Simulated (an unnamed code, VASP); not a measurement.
# Al26RuN27 (Ru_Al): VASP beside the unnamed code, part 2 of 2

One calculation is typed for both programs; each brings its own data sets. How far apart do they land? Of the first pair: The structure shown is the start of the unnamed-code relaxation below; VASP solves that cell, so the two are compared at the walk's first step.

VASP 6.6.1 and the unnamed code.

So far: The starting structure; the unnamed code: relaxation, r2SCAN.

## Step 3: VASP: single point, r2SCAN, start cell, pair 1

Level of this step: r2SCAN, spin-polarised from a ferromagnetic start; plane waves and PAW (Al, N, Ru_pv) (VASP).

The same cell, functional and mesh now go to VASP, with its own data sets.

Lines of VASP's logs that name or quote its potential files are left out.

INCAR

```
SYSTEM = Al26RuN27
PREC = Accurate
ENCUT = 580
EDIFF = 1E-06
NELM = 200
ISMEAR = 0
SIGMA = 0.01
LREAL = Auto
ALGO = Normal
METAGGA = R2SCAN
LASPH = .TRUE.
NELECT = 228
NBANDS = 152
ISPIN = 2
MAGMOM = 0 0 0 0 0 0 0 0 0 -0 0 0 0 0 0 0 0 -0 0 -0 0 0 0 -0 0 0 0 0.01 0.01 0.01 0 0 0.01 0 0.15 0.01 0.01 0.01 0.01 0 0.13 0.01 0.13 0.13 0 -0 0.02 -0 0 0 0.02 0 0.01 1.83
LMAXMIX = 4
LORBIT = 11
LWAVE = .FALSE.
LCHARG = .FALSE.
ISIF = 2
ISYM = 0
NUPDOWN = 4
GGA_COMPAT = .FALSE.
LMIXTAU = .TRUE.
NCORE = 2
```

POSCAR

```
Al26RuN27
1.0
    0.0000000000      6.5541898631      6.5541898631
    6.5541898631      0.0000000000      6.5541898631
    6.5541898631      6.5541898631      0.0000000000
Al N Ru
26 27 1
Direct
    0.0055028922      0.9995027608      0.0002485433
    0.9969104496      0.9967511622      0.3335017059
    0.9952867554      0.0056358605      0.6648277806
    0.0041118736      0.3271868903      0.0001684419
    0.0002506793      0.3316919475      0.3288098217
    0.9999894724      0.3286029311      0.6655312237
    0.9947586962      0.6705464126      0.9979654999
    0.0049248650      0.6683649073      0.3278857563
    0.9947358101      0.6659202115      0.6721075514
    0.3303338086      0.0004259108      0.9965062806
    0.3335647190      0.9985818995      0.3286622062
    0.3306716078      0.9963878831      0.6667717279
    0.3385176576      0.3354612921      0.9961754236
    0.3300394931      0.3396919446      0.3307472846
    0.3387992332      0.3349072190      0.6638766333
    0.3358915512      0.6635981091      0.9956667413
    0.3319714634      0.6672975747      0.3389750749
    0.6668047602      0.0052844060      0.9945003119
    0.6655842432      0.9942237712      0.3364979572
    0.6658909936      0.0032020739      0.6701650535
    0.6675745731      0.3268780040      0.0023768765
    0.6723015494      0.3312587895      0.3343641313
    0.6675102631      0.3275703092      0.6715934527
    0.6631561018      0.6681550415      0.0055724660
    0.6728994875      0.6645356773      0.3294942693
    0.6671709382      0.6613342138      0.6660930018
    0.0830917339      0.0782195833      0.0889815541
    0.0853241227      0.0838481203      0.4103725336
    0.0791560072      0.0809574503      0.7558870896
    0.0839182281      0.4121995329      0.0813780210
    0.0847971315      0.4220986205      0.4120415423
    0.0778137360      0.4193888272      0.7485344646
    0.0767303832      0.7523844446      0.0855259783
    0.0798508299      0.7529669727      0.4212333725
    0.0776651288      0.7516291262      0.7492575135
    0.4101930301      0.0865507426      0.0855252917
    0.4134193633      0.0848120075      0.4222361661
    0.4190067815      0.0831318609      0.7439110099
    0.4124142047      0.4218956206      0.0803656914
    0.4178627042      0.4133719890      0.4130410557
    0.4176952541      0.4221066307      0.7485857295
    0.4173895717      0.7529099100      0.0861326132
    0.4176785472      0.7439974431      0.4170777102
    0.4196482796      0.7519966011      0.7434532111
    0.7547129551      0.0833228837      0.0845125045
    0.7501621257      0.0893249985      0.4148814814
    0.7506440312      0.0860718886      0.7530289179
    0.7488302296      0.4156400039      0.0895969620
    0.7441218674      0.4173696608      0.4170452881
    0.7539426082      0.4203469929      0.7463512810
    0.7466358318      0.7512327386      0.0797575308
    0.7531238190      0.7538628882      0.4153075448
    0.7545239920      0.7502278089      0.7512564639
    0.3396094020      0.6663259062      0.6644332238
```

KPOINTS

```
Points of the shifted mesh
1
Reciprocal
 0.2500000000  0.2500000000  0.2500000000 1
```

The projector-augmented-wave data sets are Al, N and Ru_pv (PBE family, release 64).

Started as:

```sh
> mpirun -np 8 vasp_std
```

Numbers of over 12 decimals in the logs are rounded to 6 here.

The program printed:

```text
[banner, memory and clock lines left out]
running    8 mpi-ranks, on    1 nodes
[...]
|                                                                             |
|               ----> ADVICE to this user running VASP <----                  |
|                                                                             |
|     You enforced a specific xc type in the INCAR file but a different       |
|     [... a line on the potential file left out ...]
|     I HOPE YOU KNOW WHAT YOU ARE DOING!                                     |
|                                                                             |

 LDA part: xc-table for (None), standard interpolation
 POSCAR, INCAR and KPOINTS ok, starting setup
[...]
entering main loop
       N       E                     dE             d eps       ncg     rms          rms(c)
DAV:   1     0.102044266281E+04    0.10204E+04   -0.11964E+05   640   0.154E+03
DAV:   2    -0.514942310239E+03   -0.15354E+04   -0.14598E+04   744   0.314E+02
DAV:   3    -0.638288016348E+03   -0.12335E+03   -0.12171E+03   736   0.957E+01
DAV:   4    -0.640564128279E+03   -0.22761E+01   -0.22608E+01   704   0.132E+01
DAV:   5    -0.640610608069E+03   -0.46480E-01   -0.46453E-01   744   0.178E+00BRMIX: very serious problems
 the old and the new charge density differ
 old charge density:   227.00000 new  228.00000
    0.631E+01
DAV:   6    -0.536826423342E+03    0.10378E+03   -0.30884E+02   688   0.443E+01    0.516E+01
DAV:   7    -0.514371382846E+03    0.22455E+02   -0.47659E+01   680   0.283E+01    0.339E+01
DAV:   8    -0.515224899058E+03   -0.85352E+00   -0.73596E+00   712   0.718E+00    0.125E+01
DAV:   9    -0.515076936776E+03    0.14796E+00   -0.27550E+00   704   0.609E+00    0.619E+00
[...]
DAV:  20    -0.515260031413E+03   -0.66043E-05   -0.20407E-05   704   0.149E-02    0.106E-02
DAV:  21    -0.515260032922E+03   -0.15092E-05   -0.68556E-06   664   0.894E-03    0.711E-03
DAV:  22    -0.515260033758E+03   -0.83545E-06   -0.12424E-06   424   0.345E-03
   1 F= -.51526003E+03 E0= -.51526003E+03  d E =-.150385E-24  mag=     4.0000
```

From OUTCAR (step 3):

```text
  FREE ENERGIE OF THE ION-ELECTRON SYSTEM (eV)
  ---------------------------------------------------
  free  energy   TOTEN  =      -515.2600337576 eV

  energy  without entropy=     -515.2600337576  energy(sigma->0) =     -515.26003376

 magnetization (x)
# of ion       s       p       d       tot
------------------------------------------
    1        0.000   0.001   0.000   0.001
    2        0.000   0.000   0.000   0.001
    3       -0.000   0.001   0.000   0.001
    4        0.000   0.000   0.000   0.001
    5        0.001   0.001   0.000   0.001
    6        0.000   0.001   0.000   0.001
    7       -0.000   0.001   0.000   0.000
    8        0.000   0.001   0.000   0.001
    9        0.004   0.006   0.000   0.010
   10        0.000   0.001   0.000   0.001
   11        0.004   0.006   0.000   0.010
   12        0.002   0.008   0.000   0.010
   13        0.005   0.007   0.000   0.012
[...]
--------------------------------------------------
tot          0.113   0.770   1.883   2.765
```

The cell holds one magnetic atom, so no antiferromagnetic order fits into it. The cell is charged against a uniform background.

The run ends at a pressure of 7.24 GPa, with forces up to 7.0 eV/Å.

## Step 4: Side by side

Known differences besides the potentials themselves: VASP starts from the moments at which the unnamed code ended; VASP keeps PBE cores, the unnamed code makes them for the functional; fixed occupations in the unnamed code, narrow Gaussian smearing in VASP; the cutoff is 500 eV in the unnamed code and 580 eV in VASP (PREC = Accurate, projectors in real space). Total energies have different zeros and are not compared.

Forces on 7 of the 54 atoms, those with the largest forces and the largest differences (eV/Å; atoms numbered as in POSCAR):

```csv
atom,"unnamed code x, y, z","VASP x, y, z"
Al3,"-1.739, 1.120, 0.037","-1.739, 1.111, 0.042"
Al23,"0.986, -1.351, 1.270","0.984, -1.353, 1.283"
N35,"2.765, -1.959, -1.679","2.774, -1.971, -1.693"
N41,"-4.310, 3.670, -4.109","-4.336, 3.696, -4.136"
N43,"-2.889, -3.057, 4.232","-2.901, -3.075, 4.267"
N44,"3.919, 3.786, 2.792","3.945, 3.818, 2.827"
Ru54,"1.600, -1.427, -0.684","1.605, -1.447, -0.714"
```

The forces differ by 9.2 meV/Å r.m.s., which is 0.8 % of the r.m.s. force of 1.174 eV/Å (both taken over all components). Moments aren't recorded for both runs of this pair, so they may hold unlike magnetic states. The cell carries a charge of -1 e against a uniform background, so its pressure also hangs on how the neutralising background is counted, and in a defect's cell a gap may be the spacing between its levels.

## Step 5: unnamed code: relaxation, r2SCAN

This run makes the geometry at which the two programs are then compared.

The structure compared here is the end of the unnamed-code relaxation.

This is the run of step 2 again, met here at its other cell.

## Step 6: VASP: single point, r2SCAN, relaxed atoms in a fixed cell, pair 2

The same cell, functional and mesh now go to VASP, with its own data sets.

INCAR is that of step 3.

POSCAR

```
Al26RuN27
1.0
    0.0000000000      6.5541898600      6.5541898600
    6.5541898600      0.0000000000      6.5541898600
    6.5541898600      6.5541898600      0.0000000000
Al N Ru
26 27 1
Direct
    0.0000164962      0.9998853315      0.9992730903
    0.0004487774      0.9993763318      0.3329194765
    0.9986184604      0.0014732134      0.6656693703
    0.0004457104      0.3335061596      0.9987861885
    0.0003257367      0.3327838922      0.3321381462
    0.0005982400      0.3324704765      0.6658628496
    0.9986550651      0.6663009513      0.0008034709
    0.0005823013      0.6664865636      0.3318499803
    0.9972822330      0.6656186496      0.6650085685
    0.3342849831      0.9999654239      0.9994011995
    0.3335291425      0.9984318581      0.3340672400
    0.3336591004      0.0009953400      0.6658147729
    0.3335598338      0.3346498862      0.9978103249
    0.3343048342      0.3328328739      0.3322013729
    0.3347255862      0.3330252238      0.6654565366
    0.3336533461      0.6664229560      0.0003536410
    0.3347080636      0.6660561428      0.3324932841
    0.6654959517      0.0000256288      0.9994462578
    0.6666332564      0.9993632068      0.3328864491
    0.6659429754      0.9997645769      0.6672531642
    0.6666288864      0.3334798800      0.9987707141
    0.6665695199      0.3334326877      0.3328511553
    0.6663557994      0.3332494984      0.6652991717
    0.6659329416      0.6678334946      0.9991971965
    0.6662808002      0.6658885085      0.3327271989
    0.6705421474      0.6656262853      0.6650389669
    0.0833674389      0.0835405422      0.0829532457
    0.0828381742      0.0841078060      0.4158595912
    0.0830944265      0.0837734832      0.7500157598
    0.0828574510      0.4164629322      0.0834575940
    0.0841093888      0.4163714426      0.4157385927
    0.0836613431      0.4159949298      0.7489958263
    0.0830794627      0.7506430701      0.0831572902
    0.0836378156      0.7495933953      0.4153948628
    0.0514835294      0.7589643972      0.7582199818
    0.4157284449      0.0846516711      0.0840629610
    0.4174246923      0.0842196760      0.4158405165
    0.4161597827      0.0841134894      0.7494931067
    0.4174278472      0.4164416330      0.0835978618
    0.4172198119      0.4160738498      0.4154886888
    0.4253370101      0.3940122522      0.7556348487
    0.4161559607      0.7500667446      0.0835477365
    0.4252149181      0.7562885413      0.3935345062
    0.4304104543      0.7585713664      0.7579041087
    0.7502540009      0.0835598625      0.0829601095
    0.7504233783      0.0831266314      0.4162780119
    0.7499756166      0.0843811444      0.7494824609
    0.7504188298      0.4168484425      0.0825458308
    0.7516369867      0.4159712832      0.4153828571
    0.7517580359      0.4158712787      0.7489552432
    0.7499722763      0.7500450213      0.0837983958
    0.7517358365      0.7495725496      0.4152734847
    0.7501057924      0.7497675078      0.7491967390
    0.3198467176      0.6792089254      0.6786470057
```

KPOINTS is that of step 3.

Started as:

```sh
> mpirun -np 8 vasp_std
```

The program printed:

```text
[banner, memory and clock lines left out]
running    8 mpi-ranks, on    1 nodes
[...]
[... a notice as in an earlier step ...]

 LDA part: xc-table for (None), standard interpolation
 POSCAR, INCAR and KPOINTS ok, starting setup
[...]
entering main loop
       N       E                     dE             d eps       ncg     rms          rms(c)
DAV:   1     0.101323464590E+04    0.10132E+04   -0.11961E+05   640   0.154E+03
DAV:   2    -0.518610070492E+03   -0.15318E+04   -0.14552E+04   736   0.313E+02
DAV:   3    -0.642539655580E+03   -0.12393E+03   -0.12251E+03   736   0.954E+01
DAV:   4    -0.644714168646E+03   -0.21745E+01   -0.21581E+01   704   0.132E+01
DAV:   5    -0.644758670913E+03   -0.44502E-01   -0.44477E-01   744   0.176E+00BRMIX: very serious problems
 the old and the new charge density differ
 old charge density:   227.00000 new  228.00000
    0.524E+01
DAV:   6    -0.539095597930E+03    0.10566E+03   -0.27803E+02   688   0.409E+01    0.378E+01
DAV:   7    -0.516306066416E+03    0.22790E+02   -0.34532E+01   672   0.254E+01    0.253E+01
DAV:   8    -0.518762199465E+03   -0.24561E+01   -0.47966E+00   680   0.657E+00    0.104E+01
DAV:   9    -0.518876800848E+03   -0.11460E+00   -0.15412E+00   712   0.452E+00    0.524E+00
[...]
DAV:  19    -0.518911721647E+03   -0.21833E-05   -0.40395E-06   608   0.687E-03    0.285E-03
DAV:  20    -0.518911723058E+03   -0.14102E-05   -0.62411E-07   400   0.307E-03    0.154E-03
DAV:  21    -0.518911722992E+03    0.66044E-07   -0.13691E-07   392   0.129E-03
   1 F= -.51891172E+03 E0= -.51891172E+03  d E =-.110067E-31  mag=     4.0000
```

From OUTCAR (step 6):

```text
  FREE ENERGIE OF THE ION-ELECTRON SYSTEM (eV)
  ---------------------------------------------------
  free  energy   TOTEN  =      -518.9117229916 eV

  energy  without entropy=     -518.9117229916  energy(sigma->0) =     -518.91172299

 magnetization (x)
# of ion       s       p       d       tot
------------------------------------------
    1        0.000   0.000   0.000   0.001
    2        0.000   0.000   0.000   0.000
    3        0.001   0.001   0.000   0.002
    4        0.000   0.000   0.000   0.000
    5        0.000   0.001   0.000   0.001
    6        0.000   0.001   0.000   0.001
    7        0.001   0.001   0.000   0.002
    8        0.000   0.001   0.000   0.001
    9        0.002   0.003   0.000   0.005
   10       -0.000  -0.000   0.000  -0.000
   11       -0.001  -0.002   0.000  -0.003
   12        0.001   0.004   0.000   0.005
   13       -0.001  -0.002   0.000  -0.003
[...]
--------------------------------------------------
tot          0.087   0.744   2.322   3.152
```

The run ends at a pressure of 5.62 GPa, with forces up to 0.052 eV/Å.

## Step 7: Comparison

What differs besides the data sets and the points named for the pairs above, as far as they apply: site moments are counted in spheres of each program's own size. Total energies have different zeros and are not compared.

Compared:

```csv
quantity,unnamed code,VASP,difference
"total moment, fixed by the input (μB)",4.00,4.00,0.00
moment on Ru54 (μB),1.83,2.46,-0.63
moment on N35 (μB),0.15,0.14,+0.01
moment on N41 (μB),0.13,0.13,0.00
moment on N43 (μB),0.13,0.13,0.00
moment on N44 (μB),0.13,0.12,+0.01
```

The largest component of a force difference here is 55 meV/Å. The cell carries a charge of -1 e against a uniform background, so its pressure also hangs on how the neutralising background is counted, and in a defect's cell a gap may be the spacing between its levels.

## Step 8: Outcome

| Property | Result |
| --- | --- |
| r.m.s. force difference (single point, r2SCAN, start cell, pair 1) | 0.78 % of the r.m.s. force |
| difference in moment on Ru54 (single point, r2SCAN, relaxed atoms in a fixed cell, pair 2) | -0.63 μB |
| r.m.s. force difference (single point, r2SCAN, relaxed atoms in a fixed cell, pair 2) | 6.5 meV/Å |

In words: The r.m.s. force difference is 6.5 meV/Å (single point, r2SCAN, relaxed atoms in a fixed cell, pair 2), within the 12 meV/Å picked in this series as the mark of a large difference. The data sets hold unlike numbers of valence electrons (230 in the unnamed code and 228 in VASP), so part of the differences may come from the potentials. How closely two codes agree says nothing of how well the functional describes the real material.

[Lines on the potential files, build, host, timing and source positions are cut from VASP's logs without a mark.]

[Logs are printed without paths, hosts, clocks, repeated set-up lines and the standing remarks that a program may print on its own settings, such as how far it seeks lower states.]

[Hosts, paths, dates, database ids (printed as entryN), source tags and the programs' standing remarks are cut or masked in the printed files.]

[VASP runs that did not converge can be left out without a line of their own.]
